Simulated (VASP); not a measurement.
VASP runs on SnS (space group Pnma) share one base input (PBE GGA, plane waves, VASP's PBE PAW potentials (set 64)) and change the settings named in each case.

INCAR:
```
! general
SYSTEM =SnS
PREC   =Accurate
ENCUT  =300
LREAL  =F
LASPH  =T

! electronic loop
EDIFF  =1E-6
NELM   =100
ALGO   =Normal
LMAXMIX=4

! smearing
ISMEAR =0
SIGMA  =0.01

! functional
GGA    =PE

! ions
ISIF   =2

! output
LWAVE  =F
LCHARG =F
```

POSCAR:
```
SnS
1.0
 11.3920200000   0.0000000000   0.0000000000
  0.0000000000   3.9568600000   0.0000000000
  0.0000000000   0.0000000000   4.5328100000
Sn S
4 4
Cartesian
  7.0816213926   0.9892150000   1.6750546074
  4.3103986074   2.9676450000   2.8577553926
 10.0064086074   2.9676450000   3.9414596074
  1.3856113926   0.9892150000   0.5913503926
  3.9587269500   0.9892150000   0.0480477860
  7.4332930500   2.9676450000   4.4847622140
  1.7372830500   2.9676450000   2.3144527860
  9.6547369500   0.9892150000   2.2183572140
```

### KPOINTS
```
Automatic mesh
0
Gamma
2 4 3
0 0 0
```

POTCAR, in this order: Sn_d S (PBE.64 set). Program: vasp_std.

| change | E(σ→0) (eV/atom) | pressure (GPa) |
|---|---|---|
| base run | -4.4290 | 0.82 |
| GGA = PS | -4.7788 | -2.01 |
| GGA_COMPAT = .FALSE., LNONCOLLINEAR = .TRUE., LSORBIT = .TRUE., MAGMOM = 0.0 0.0 0.0 0.0 0.0 0.0 0.0 0.0 0.0 0.0 0.0 0.0 0.0 0.0 0.0 0.0 0.0 0.0 0.0 0.0 0.0 0.0 0.0 0.0, program vasp_ncl | -4.4502 | ? |
| KPOINTS 1×2×2 Γ-centred mesh | -4.3275 | 1.57 |

Q: What belongs in the gaps?

A: 
- GGA_COMPAT = .FALSE., LNONCOLLINEAR = .TRUE., LSORBIT = .TRUE., MAGMOM = 0.0 0.0 0.0 0.0 0.0 0.0 0.0 0.0 0.0 0.0 0.0 0.0 0.0 0.0 0.0 0.0 0.0 0.0 0.0 0.0 0.0 0.0 0.0 0.0, program vasp_ncl, pressure (GPa): 0.79

Energies of different potentials or functionals have different zeros.  Unless said otherwise, spin-orbit coupling is left out, though it shifts the bands of the heavy elements here. At 300 eV the pressure can carry a Pulay error.

Left out are runs that ran out of time, are held back, or changed the cell or the kind of run, fixed moments of cells without a moment, rows past the twelfth, gaps on odd meshes, pressures of charged cells and columns that move by less than the noise.

The structure comes from a computed database's SnS entry; how it stands against other phases isn't given here. The cell was not relaxed at this level.
